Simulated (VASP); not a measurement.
SrCl2 (fluorite) is relaxed at rising pressure, each step from the one before. Symmetry mostly holds the structure type, and other phases were not tried. The mesh follows the cell, and a change of mesh leaves a small step in the series.

Input:

```cif
data_Cl8Sr4
_chemical_formula_sum 'Sr4 Cl8'
_space_group_name_H-M_alt 'Fm-3m'
_space_group_IT_number 225
_space_group_name_Hall '-F 4 2 3'
_cell_length_a 6.92021
_cell_length_b 6.92021
_cell_length_c 6.92021
_cell_angle_alpha 90.000
_cell_angle_beta 90.000
_cell_angle_gamma 90.000
loop_
_atom_site_label
_atom_site_type_symbol
_atom_site_symmetry_multiplicity
_atom_site_Wyckoff_symbol
_atom_site_fract_x
_atom_site_fract_y
_atom_site_fract_z
_atom_site_occupancy
Sr1 Sr 4 a 0.00000 0.00000 0.00000 1
Cl1 Cl 8 c 0.25000 0.25000 0.25000 1
```
(The calculation used a cell of 3 atoms; values per cell refer to that cell.)

Calculation: PBEsol GGA, VASP's PBE PAW potentials (set 64) (plane waves; VASP). Run with 500 eV cut-off, 6×6×6 Γ-centred mesh, Gaussian smearing of 0.050 eV, potentials Sr_sv Cl.

```csv
P (GPa),V (Å³/atom),H − H(0) (eV/atom),space group,k-mesh
0,27.62,0.000,Fm-3m,6×6×6
5,24.86,0.815,Fm-3m,6×6×6
10,23.13,1.563,Fm-3m,6×6×6
20,(withheld),(withheld),Fm-3m,6×6×6
30,19.35,4.184,Fm-3m,6×6×6
45,(withheld),(withheld),Fm-3m,7×7×7
```

Question: Fill in the missing entries.

Answer: 
- 45, V (Å³/atom): 17.74
- 45, H − H(0) (eV/atom): 5.916
- 20, V (Å³/atom): 20.87
- 20, H − H(0) (eV/atom): 2.931

Pressures at which the relaxation failed are left out.

The compound is SrCl2 in the fluorite structure.
